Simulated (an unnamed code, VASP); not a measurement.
**Cross-check of MoS2 (2H-MoS2 monolayer) between VASP and the unnamed code**

Aim: how closely do two programs agree when they are given the same cell, functional and k mesh?

Method: plane waves, with VASP 6.6.1 beside it; band structure at PBE with D3(BJ), band structure at PBE with D3(BJ), spin-orbit coupling and single point at PBE with D3(BJ), in the unnamed code.

### Step 1. Set-up

The cell holds 3 atoms: 1 Mo and 2 S. Cell: a = 3.151 Å, b = 3.151 Å, c = 22.000 Å, α = 90.0°, β = 90.0°, γ = 120.0°. Vacuum lies along c.

Coordinates:

```
Mo S
1.0
     3.15107    0.00000    0.00000
    -1.57553    2.72890    0.00000
     0.00000    0.00000   22.00000
Mo S
1 2
Cartesian
  0.0000 1.8193 11.0000
  1.5755 0.9096 9.4302
  1.5755 0.9096 12.5698
```

### Step 2. VASP: band structure, PBE with D3(BJ)

Levels along a path test the potential and the projectors away from the mesh points.

Lines of VASP's logs that name or quote its potential files are left out.

File INCAR:

```
SYSTEM = MoS2
PREC = Normal
ENCUT = 350
EDIFF = 1E-06
NELM = 120
ISMEAR = 0
SIGMA = 0.03
LREAL = .FALSE.
ALGO = Fast
GGA = PE
IVDW = 12
NBANDS = 15
LASPH = .TRUE.
LORBIT = 11
LWAVE = .FALSE.
LCHARG = .TRUE.
IDIPOL = 3
LDIPOL = .TRUE.
DIPOL = 0.5 0.5 0.5
LVHAR = .TRUE.
LVACPOTAV = .TRUE.
NEDOS = 1500
LELF = .TRUE.
```

File POSCAR:

```
MoS2
1.0
    3.1510679982      0.0000000000      0.0000000000
   -1.5755339991      2.7289049355      0.0000000000
    0.0000000000      0.0000000000     22.0000000000
Mo S
1 2
Direct
    0.3333333333      0.6666666667      0.5000000000
    0.6666666667      0.3333333333      0.4286452982
    0.6666666667      0.3333333333      0.5713547018
```

File KPOINTS:

```
Automatic mesh
0
Gamma
12 12 1
0 0 0
```

File KPOINTS_OPT:

```
Line mode
14
Line-mode
Reciprocal
  0.00000000   0.00000000   0.00000000 GAMMA
  0.50000000   0.00000000   0.00000000 M

  0.50000000   0.00000000   0.00000000 M
  0.33333333   0.33333333   0.00000000 K

  0.33333333   0.33333333   0.00000000 K
  0.00000000   0.00000000   0.00000000 GAMMA
```

PAW data sets: Mo and S (PBE family, release 64).

Command:

```
$ mpirun -np 4 vasp_std
```

Numbers of over 12 decimals in the logs are rounded to 6 here.

Log:

```text
[banner, memory and clock lines left out]
running    4 mpi-ranks, on    1 nodes
 distrk:  each k-point on    4 cores,    1 groups
 distr:  one band on    1 cores,    4 groups

 POSCAR found type information on POSCAR MoS
 POSCAR found :  2 types and       3 ions
 LDA part: xc-table for (Slater+PW92), standard interpolation
|                                                                             |
|           W    W    AA    RRRRR   N    N  II  N    N   GGGG   !!!           |
|           W    W   A  A   R    R  NN   N  II  NN   N  G    G  !!!           |
|           W    W  A    A  R    R  N N  N  II  N N  N  G       !!!           |
|           W WW W  AAAAAA  RRRRR   N  N N  II  N  N N  G  GGG   !            |
|           WW  WW  A    A  R   R   N   NN  II  N   NN  G    G                |
|           W    W  A    A  R    R  N    N  II  N    N   GGGG   !!!           |
|                                                                             |
|     The number of bands has been changed from the values supplied in        |
|     The orbitals not found in the WAVECAR file will be initialized with     |
|     random numbers, which is usually adequate. For correlated               |
|     calculations, however, you should redo the groundstate calculation.     |
|     I found NBANDS = 15. Now, NBANDS = 16.                                  |
|                                                                             |

 POSCAR, INCAR and KPOINTS ok, starting setup
 FFT: planning ... GRIDC
 FFT: planning ... GRID_SOFT
 FFT: planning ... GRID
 WAVECAR not read
 entering main loop
       N       E                     dE             d eps       ncg     rms          rms(c)
DAV:   1     0.110023463216E+03    0.11002E+03   -0.52283E+03   608   0.617E+02
DAV:   2    -0.120573323449E+02   -0.12208E+03   -0.11382E+03   936   0.153E+02
DAV:   3    -0.231157435209E+02   -0.11058E+02   -0.10918E+02   792   0.564E+01
DAV:   4    -0.233242844646E+02   -0.20854E+00   -0.20823E+00   808   0.923E+00
DAV:   5    -0.233304298333E+02   -0.61454E-02   -0.61449E-02   856   0.150E+00    0.257E+01
RMM:   6    -0.221528093347E+02    0.11776E+01   -0.40017E+00   670   0.101E+01    0.901E+00
RMM:   7    -0.219288209599E+02    0.22399E+00   -0.10441E+00   670   0.589E+00    0.711E+00
RMM:   8    -0.217984308279E+02    0.13039E+00   -0.60253E-01   703   0.431E+00    0.140E+00
RMM:   9    -0.217872230145E+02    0.11208E-01   -0.68108E-02   730   0.207E+00    0.535E-01
RMM:  10    -0.217873356551E+02   -0.11264E-03   -0.13351E-02   759   0.716E-01    0.250E-01
RMM:  11    -0.217870777839E+02    0.25787E-03   -0.20125E-03   741   0.327E-01    0.131E-01
RMM:  12    -0.217870425818E+02    0.35202E-04   -0.10025E-03   769   0.176E-01    0.362E-02
RMM:  13    -0.217874429588E+02   -0.40038E-03   -0.11060E-03   741   0.161E-01    0.694E-02
RMM:  14    -0.217873661706E+02    0.76788E-04   -0.36775E-04   709   0.114E-01    0.122E-02
RMM:  15    -0.217875877021E+02   -0.22153E-03   -0.70240E-05   772   0.465E-02    0.169E-02
RMM:  16    -0.217876398774E+02   -0.52175E-04   -0.23479E-05   772   0.233E-02    0.657E-03
RMM:  17    -0.217876808505E+02   -0.40973E-04   -0.58471E-06   679   0.131E-02    0.208E-03
RMM:  18    -0.217877102348E+02   -0.29384E-04   -0.17534E-06   574   0.656E-03    0.334E-03
RMM:  19    -0.217877192434E+02   -0.90086E-05   -0.54018E-07   557   0.370E-03    0.100E-03
RMM:  20    -0.217877222447E+02   -0.30013E-05   -0.24336E-07   482   0.246E-03    0.583E-04
RMM:  21    -0.217877230479E+02   -0.80321E-06   -0.64629E-08   353   0.152E-03
|                                                                             |
|           W    W    AA    RRRRR   N    N  II  N    N   GGGG   !!!           |
|           W    W   A  A   R    R  NN   N  II  NN   N  G    G  !!!           |
|           W    W  A    A  R    R  N N  N  II  N N  N  G       !!!           |
|           W WW W  AAAAAA  RRRRR   N  N N  II  N  N N  G  GGG   !            |
|           WW  WW  A    A  R   R   N   NN  II  N   NN  G    G                |
|           W    W  A    A  R    R  N    N  II  N    N   GGGG   !!!           |
|                                                                             |
|     Did not find any points to average over, which means that no vacuum     |
|     field-free region was found. Please increase the size of  your cell     |
|     in the dimension of the dipole correction to obtain accurate            |
|     workfunction values.                                                    |
|                                                                             |

   1 F= -.22747167E+02 E0= -.22747167E+02  d E =-.113281E-11
 Start KPOINTS_OPT (optional k-point list driver)
k-point batch [1-19\42]
       N       E                     dE             ncg
DAV:   1    -0.266672302074E+03   -0.65724E+04      608
DAV:   2    -0.244365998668E+04   -0.21770E+04      928
DAV:   3    -0.264774307792E+04   -0.20408E+03      792
DAV:   4    -0.265202953098E+04   -0.42865E+01      816
DAV:   5    -0.265212740614E+04   -0.97875E-01      808
DAV:   6    -0.265213000300E+04   -0.25969E-02      808
DAV:   7    -0.265213007981E+04   -0.76810E-04      856
DAV:   8    -0.265213008325E+04   -0.34361E-05      760
DAV:   9    -0.265213008341E+04   -0.16166E-06      624
[...]
k-point batch [39-42\42]
       N       E                     dE             ncg
DAV:   1     0.705019521995E+04   -0.18510E+03      128
DAV:   2     0.665262119005E+04   -0.39757E+03      192
DAV:   3     0.661521757548E+04   -0.37404E+02      168
DAV:   4     0.661437128015E+04   -0.84630E+00      168
DAV:   5     0.661435625109E+04   -0.15029E-01      160
DAV:   6     0.661435536713E+04   -0.88396E-03      184
DAV:   7     0.661435536426E+04   -0.28745E-05      184
DAV:   8     0.661435536418E+04   -0.76791E-07      136
```

Hardware: 4 MPI ranks of AMD EPYC 7R43 (Zen 3), shared host.

Parts of OUTCAR (step 2):

```text
ion  position               nearest neighbor table
   1  0.333  0.667  0.500-   2 2.40   3 2.40   2 2.40   3 2.40   2 2.40   3 2.40
   2  0.667  0.333  0.429-   1 2.40   1 2.40   1 2.40
   3  0.667  0.333  0.571-   1 2.40   1 2.40   1 2.40

  LATTYP: Found a hexagonal cell.
 ALAT       =     3.1510679982
 C/A-ratio  =     6.9817598391

 Subroutine GETGRP returns: Found 12 space group operations
 (whereof 12 operations were pure point group operations)

The static configuration has the point symmetry D_3h.

 Found     19 irreducible k-points:

   k-points           NKPTS =     19   k-points in BZ     NKDIM =     19   number of bands    NBANDS=     16

   dimension x,y,z NGX =    14 NGY =   14 NGZ =  108
   dimension x,y,z NGXF=    28 NGYF=   28 NGZF=  216

   ENCUT  =  350.0 eV  25.72 Ry    5.07 a.u.   4.81  4.81 33.56*2*pi/ulx,y,z

   NELECT =      18.0000    total number of electrons

 k-points in reciprocal lattice and weights: Automatic mesh
   0.00000000  0.00000000  0.00000000       0.007
   0.08333333  0.00000000  0.00000000       0.042
   0.16666667  0.00000000  0.00000000       0.042
   0.25000000  0.00000000  0.00000000       0.042
   0.33333333  0.00000000  0.00000000       0.042
   0.41666667  0.00000000  0.00000000       0.042
   0.50000000  0.00000000  0.00000000       0.021
   0.08333333  0.08333333  0.00000000       0.042
   0.16666667  0.08333333  0.00000000       0.083
[...]
0.33333333  0.25000000  0.00000000       0.083
   0.33333333  0.33333333  0.00000000       0.014

 dipolmoment           0.000000      0.000000      0.000000 electrons x Angstroem

 average (electrostatic) potential at core
       1 -46.1557       2 -94.0680       3 -94.0680

 E-fermi :  -2.6363

 k-point     1 :       0.0000    0.0000    0.0000
  band No.  band energies     occupation
    ...
      5      -5.3355      2.00000
      6      -4.6234      2.00000
      7      -4.1990      2.00000
      8      -4.1990      2.00000
      9      -2.8943      2.00000
     10       0.0955      0.00000
     11       0.0955      0.00000
     12       0.3061      0.00000
     13       0.3062      0.00000
     14       2.6165      0.00000
    ...

 k-point     2 :       0.0833    0.0000    0.0000
  band No.  band energies     occupation
    ...
      5      -5.2232      2.00000
      6      -5.0646      2.00000
      7      -4.3685      2.00000
      8      -3.9241      2.00000
      9      -2.9361      2.00000
     10      -0.0509      0.00000
     11       0.0070      0.00000
     12       0.1874      0.00000
     13       0.2725      0.00000
     14       2.7907      0.00000
    ...

 k-point     3 :       0.1667    0.0000    0.0000
  band No.  band energies     occupation
    ...
      5      -5.7120      2.00000
      6      -4.9101      2.00000
      7      -4.7674      2.00000
      8      -3.8621      2.00000
      9      -3.1439      2.00000
     10      -0.4702      0.00000
     11      -0.1233      0.00000
     12      -0.0884      0.00000
     13       0.6737      0.00000
     14       3.2104      0.00000
    ...

 Edisp (eV)   -0.95944

  Total      -0.02585    -0.02585    -0.09158     0.00000    -0.00000     0.00000
  in kB      -0.21896    -0.21896    -0.77557     0.00000    -0.00000     0.00000
  external pressure =       -0.40 kB  Pullay stress =        0.00 kB

  energy-cutoff  :      350.00
  volume of cell :      189.18
      direct lattice vectors                 reciprocal lattice vectors
     3.151067998  0.000000000  0.000000000     0.317352720  0.183223678  0.000000000
    -1.575533999  2.728904936  0.000000000     0.000000000  0.366447357  0.000000000
     0.000000000  0.000000000 22.000000000     0.000000000  0.000000000  0.045454545

 POSITION                                       TOTAL-FORCE (eV/Angst)
 -----------------------------------------------------------------------------------
     -0.00000      1.81927     11.00000         0.000000      0.000000      0.000000
      1.57553      0.90963      9.43020        -0.000000     -0.000000      0.005962
      1.57553      0.90963     12.56980         0.000000      0.000000     -0.005962
 -----------------------------------------------------------------------------------
    total drift:                                0.000004     -0.000003      0.000000

  FREE ENERGIE OF THE ION-ELECTRON SYSTEM (eV)
  ---------------------------------------------------
  free  energy   TOTEN  =       -22.7471668811 eV

  energy  without entropy=      -22.7471668811  energy(sigma->0) =      -22.74716688

 vacuum level on the upper side and lower side of the slab         3.123         3.123

 total charge
# of ion       s       p       d       tot
------------------------------------------
    1        0.423   0.616   4.433   5.471
    2        1.365   2.336   0.000   3.701
    3        1.365   2.336   0.000   3.701
--------------------------------------------------
tot          3.152   5.288   4.433  12.872

[... 3 further parts left out ...]
```

The data set Mo keeps the semicore shell frozen, which is cheaper and a little less accurate.

### Step 3. The unnamed code: band structure, PBE with D3(BJ)

The unnamed code runs on its default PAW (the set named soft_2) files.

The same cell, functional, mesh and smearing now go to the unnamed code, which takes its cutoff from its data sets.

File input.yaml:

```yaml
crystal:
  lattice:
    - [3.1510679982, 0.0, 0.0]
    - [-1.5755339991, 2.7289049355, 0.0]
    - [0.0, 0.0, 22.0]
  atoms:
    - { symbol: Mo, position: [0.3333333333, 0.6666666667, 0.5] }
    - { symbol: S, position: [0.6666666667, 0.3333333333, 0.4286452982] }
    - { symbol: S, position: [0.6666666667, 0.3333333333, 0.5713547018] }
hamiltonian:
  xc: pbe
  pseudopotentials: { kind: paw }
  dispersion: d3bj
kpoints:
  mp_grid: { grid: [12, 12, 1] }
  band_path:
    path:
      - [0.0, 0.0, 0.0]
      - [0.03846, 0.0, 0.0]
      - [0.07692, 0.0, 0.0]
      - [0.15385, 0.0, 0.0]
      - [0.19231, 0.0, 0.0]
      - [0.26923, 0.0, 0.0]
      - [0.30769, 0.0, 0.0]
      - [0.34615, 0.0, 0.0]
      - [0.42308, 0.0, 0.0]
      - [0.46154, 0.0, 0.0]
      - [0.5, 0.0, 0.0]
      - [0.48718, 0.02564, 0.0]
      - [0.47436, 0.05128, 0.0]
      - [0.44872, 0.10256, 0.0]
      - [0.4359, 0.12821, 0.0]
      - [0.41026, 0.17949, 0.0]
      - [0.39744, 0.20513, 0.0]
      - [0.37179, 0.25641, 0.0]
      - [0.35897, 0.28205, 0.0]
      - [0.34615, 0.30769, 0.0]
      - [0.33333, 0.33333, 0.0]
      - [0.30769, 0.30769, 0.0]
      - [0.25641, 0.25641, 0.0]
      - [0.23077, 0.23077, 0.0]
      - [0.20513, 0.20513, 0.0]
      - [0.15385, 0.15385, 0.0]
      - [0.12821, 0.12821, 0.0]
      - [0.07692, 0.07692, 0.0]
      - [0.05128, 0.05128, 0.0]
      - [0.0, 0.0, 0.0]
    npoints: 1
scf:
  occupations: { method: gaussian, width: 0.03 }
  n_extra_bands: 7
efield:
  axis: 3
  dipole_correction: true
  ramp_width: 0.04
output:
  forces: true
  eigenvalues: true
```

Command:

```
$ dft run input.yaml --threads 2 --pin off --max-ram 4608MiB --backend cpu --events-out ev --progress --plain --runs-dir out
```

Log:

```text
scf.n_extra_bands = 7 over 13 filled bands (N_el = 26.0): the run solves 20 bands
Engine: dft, aarch64-unknown-linux-gnu
Pseudopotentials: kind: paw
Pseudopotential: Mo, paw, valence charge 14, recommended cutoff 420 eV (normal), Mo.paw
Pseudopotential: S, paw, valence charge 6, recommended cutoff 420 eV (normal), S.paw
Functional definition: PBE
  parameter kappa = 0.804
  parameter beta = 0.066725
  exchange = pbe_x(kappa = kappa, mu = beta*pi^2/3)
  correlation = pbe_c(beta = beta)
Crystal: 3 atoms, lattice volume = 189.177 Å³
Basis set: ecut = 420 eV, 3637 PW (Γ), exchange–correlation on 48×48×300 points (8 copies of the dense FFT grid, shifted against one another)
Bands: 20, of which v1, the nominal top of the filled ones, is band 13 counted from 1 (12 counted from 0)
Symmetry: 6 space group operations
k-points: 19 of 144 (time reversal used)
Non-local potential: Mo, projectors of the file, l = 0: 3, l = 1: 2, l = 2: 2, l = 3: 1
Non-local potential: S, projectors of the file, l = 0: 2, l = 1: 2, l = 2: 2
PAW form: soft (Blöchl's): semilocal exchange-correlation on the pseudo side does not see the compensation charge
PAW one-centre angular grid: Mo, 590 points (default); XC on 64 Gauss nodes
PAW one-centre angular grid: S, 110 points (default); XC on 64 Gauss nodes
Initial density: superposition of atomic densities (neutral atoms: chi_scale 0, normalization atom), corrected by the library's trained network
Initial wavefunctions: pseudopotential atomic-orbital guess
Functional: x = pbe(κ = 0.804, μ = 0.219515), c = pbe(β = 0.066725)
SCF iter   1: F=—  HF=-6763.756181 eV  |F-HF|=—  |Δ(HF+E_count)|=         —  Δρ=2.98e-3  dr2=5.84e-3  ethr=1.77e-3  p=0.000 e·Å  D=3.52e-15 V/Å  ΔV_dip=-0.00 eV  dr2_dipole=1.62e-7  V_vac-E_F(+/−)=5.21/5.21 eV  ⟨swp⟩=10.2  Hψ=2783  notcnv=0  defer=1
efield: sawtooth ramp at fractional position 0.9800 (placed from the atoms, in the widest stretch of the axis that holds none; the zero of the levels goes with the place), width 0.0400; the density the first Hamiltonian is built on has a dipole p = 0.000 e·Å; the dipole correction subtracts the counter field D = 3.52e-15 V/Å, which shifts the + side's vacuum level by -0.00 eV against the − side's; the planar-averaged density in the ramp window peaks in size at 1.2e-5 e/Å³
preconditioner: auto → none  [insulator: Δε(μ)=1.791 eV  Ē_g=9.974 eV  σ=0.030 eV  W_gap=1.00  n_scr=12 (ndim 8)  ℏωp=11.5 eV  f_vac=0.689  D(μ)=0.00/eV (n_scr^D=0)  ε∞_Penn≈2.3]
SCF iter   2: F=—  HF=-6763.763407 eV  |F-HF|=—  |Δ(HF+E_count)|=   7.23e-3  Δρ=1.97e-3  dr2=1.04e-2  ethr=2.24e-5  p=-0.000 e·Å  D=-2.78e-4 V/Å  ΔV_dip=0.01 eV  dr2_dipole=5.29e-6  V_vac-E_F(+/−)=5.02/5.02 eV  ⟨swp⟩=2.6  Hψ=851  notcnv=0  defer=56
SCF iter   3: F=—  HF=-6763.764767 eV  |F-HF|=—  |Δ(HF+E_count)|=   1.36e-3  Δρ=1.61e-3  dr2=9.58e-3  ethr=2.24e-5  p=0.001 e·Å  D=6.42e-4 V/Å  ΔV_dip=-0.01 eV  dr2_dipole=2.72e-5  V_vac-E_F(+/−)=5.13/5.15 eV  ⟨swp⟩=2.1  Hψ=544  notcnv=0  defer=56
SCF iter   4: F=—  HF=-6763.764784 eV  |F-HF|=—  |Δ(HF+E_count)|=   1.74e-5  Δρ=5.79e-4  dr2=6.67e-4  ethr=2.24e-5  p=-0.001 e·Å  D=-1.01e-3 V/Å  ΔV_dip=0.02 eV  dr2_dipole=6.78e-5  V_vac-E_F(+/−)=5.06/5.04 eV  ⟨swp⟩=2.0  Hψ=455  notcnv=0  defer=56
SCF iter   5: F=—  HF=-6763.765027 eV  |F-HF|=—  |Δ(HF+E_count)|=   2.42e-4  Δρ=1.81e-4  dr2=2.05e-4  ethr=2.57e-6  p=0.001 e·Å  D=8.05e-4 V/Å  ΔV_dip=-0.02 eV  dr2_dipole=4.37e-5  V_vac-E_F(+/−)=5.00/5.02 eV  ⟨swp⟩=2.6  Hψ=455  notcnv=0  defer=56
SCF iter   6: F=—  HF=-6763.765029 eV  |F-HF|=—  |Δ(HF+E_count)|=   2.44e-6  Δρ=9.03e-5  dr2=1.99e-5  ethr=7.90e-7  p=0.000 e·Å  D=1.90e-4 V/Å  ΔV_dip=-0.00 eV  dr2_dipole=2.99e-6  V_vac-E_F(+/−)=5.01/5.02 eV  ⟨swp⟩=1.3  Hψ=356  notcnv=0  defer=56
SCF iter   7: F=—  HF=-6763.764981 eV  |F-HF|=—  |Δ(HF+E_count)|=   4.83e-5  Δρ=1.97e-5  dr2=5.61e-7  ethr=7.67e-8  p=-0.000 e·Å  D=-1.04e-5 V/Å  ΔV_dip=0.00 eV  dr2_dipole=6.93e-9  V_vac-E_F(+/−)=5.02/5.02 eV  ⟨swp⟩=2.4  Hψ=510  notcnv=0  defer=56
SCF iter   8: F=-6763.764981 eV  HF=-6763.764981 eV  |F-HF|=7.89e-8  |Δ(HF+E_count)|=   3.10e-7  Δρ=5.85e-6  dr2=6.22e-8  ethr=3.85e-10  p=0.000 e·Å  D=1.08e-6 V/Å  ΔV_dip=-0.00 eV  dr2_dipole=4.61e-10  V_vac-E_F(+/−)=5.02/5.02 eV  ⟨swp⟩=11.2  Hψ=2403  notcnv=0
SCF 1 converged in 8 iterations: F = -6763.764981 eV  dr2 = 6.22e-8
  greatest PAW one-centre occupation: 0.998 electrons in one spin orbital (limit 2), on the Mo atom at site 0 (counted from 0), in its partial waves of l = 0
NSCF: frozen V_eff on 30 k-points
efield: sawtooth ramp at fractional position 0.9800 (kept from the solve that this one continues, or follows in the run), width 0.0400; the density the first Hamiltonian is built on has a dipole p = 0.000 e·Å; the dipole correction subtracts the counter field D = 1.08e-6 V/Å, which shifts the + side's vacuum level by -0.00 eV against the − side's; the planar-averaged density in the ramp window peaks in size at 2.1e-6 e/Å³
SCF converged after 8 iterations
Free energy (F): -6763.764981 eV
Harris-Foulkes:  -6763.764981 eV  (|F-HF|=7.89e-8)
Internal energy: -6763.764981 eV  (E = F + TS)
E sigma→0 (E₀):  -6763.764981 eV
Fermi energy:    -0.448150 eV
Dipole field:    D = -0.000029 V/Å  (p = -0.000030 e·Å, saw-weighted, corrected)
Work function:   Φ+ = 5.0185 eV   Φ− = 5.0178 eV
Levels:          The Fermi level and band energies are counted from a zero that moves with the ramp; work functions are not
--- Per-component energies (eV) ---
  E_band       = -456.884089
  E_kinetic    = 656.269089
  E_local      = -18534.901209  (includes V_loc(G=0)·N_el)
  E_nonlocal   = 199.139614
  E_hartree    = 8890.514552
  E_xc         = -378.551958
  E_vxc        = -405.041880  (∫ρ·V_xc dr)
  E_paw        = -4401.550638  (= ΣΔE_a)
  E_vpaw       = -153.366405  (= ΣTr[D̂ρ^β])
  E_aug_tail   = 0.000040  (compensation charges beyond the density's cutoff)
  E_efield     = 0.000000  (sawtooth field / dipole correction)
  E_vefield    = 0.000000  (∫n·V_field dr)
  E_ewald      = 6806.275051
  E_disp       = -0.959521  (pairwise vdW)
  E_smearing   = -0.000000  (= −TS)
  E_closure    = -0.000000  (closes the sum)
  Σ components = -6763.764981   (vs F -6763.764981, Δ=0.00e0)
--- Forces (eV/Å), atoms counted from 1 ---
  atom   1  Mo     0.00000000     0.00000000     0.00003455
  atom   2  S      0.00000000     0.00000000     0.02574614
  atom   3  S      0.00000000     0.00000000    -0.02575078
  max |Σ_I F_I| component: 2.99e-5 eV/Å
--- Band table (eV; the first three rows and the last of 19) ---
  k-point 0: bands = [... 9 lower, -3.2127, -2.7812, -2.7812, -1.4432, 1.5002, 1.5002, 1.7306, 1.7306, ... 3 higher]
  k-point 1: bands = [... 9 lower, -3.6552, -2.9506, -2.5049, -1.4849, 1.3605, 1.4315, 1.6112, 1.6828, ... 3 higher]
  k-point 2: bands = [... 9 lower, -3.4847, -3.3484, -2.4393, -1.6948, 0.9560, 1.2999, 1.3360, 2.0976, ... 3 higher]
  k-point 18: bands = [... 9 lower, -4.8943, -4.2700, -3.5549, -1.3432, 0.4469, 1.6783, 2.2712, 3.6656, ... 3 higher]
```

The job ended after 10 s (2 threads of Arm Neoverse N1, shared host; peak memory 0.39 GiB; 20 s of CPU time).

(Part 1 of 2 ends here.)

[Lines on the potential files, build, host, timing and source positions are cut from VASP's logs without a mark.]

[Logs are printed without paths, hosts, clocks, repeated set-up lines and the standing remarks that a program may print on its own settings, such as how far it seeks lower states.]

[Hosts, paths, dates, database ids (printed as entryN), source tags and the programs' standing remarks are cut or masked in the printed files.]
